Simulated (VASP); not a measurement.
```
CELL_PARAMETERS angstrom
      0.00000     2.12345     2.10221
      2.10221     0.00000     2.10221
      2.10221     2.12345     0.00000
ATOMIC_POSITIONS crystal
  Mg 0.00000 0.00000 0.00000
  O  0.50000 0.50000 0.50000
```

Level of theory: PBE GGA, VASP's PBE PAW potentials (set 64) (plane waves; VASP 6.6.1). Settings: 600 eV cut-off, 10×10×10 Γ-centred mesh, Gaussian smearing of 0.050 eV, potentials Mg O.

**Question.** What does the run give for the energy per atom (σ→0), pressure, band gap (on the k-mesh) with the smallest direct gap where there is one?

**Answer.** 
```json
{
  "band gap (on the k-mesh)": "4.67 eV",
  "smallest direct gap (on the k-mesh)": "4.67 eV",
  "energy per atom (σ→0)": "-5.955 eV/atom",
  "pressure": "2.97 GPa"
}
```

Only differences to runs with the same potentials and settings are physical.

The compound is MgO in the rock salt structure. This cell was strained or had an atom moved on purpose.
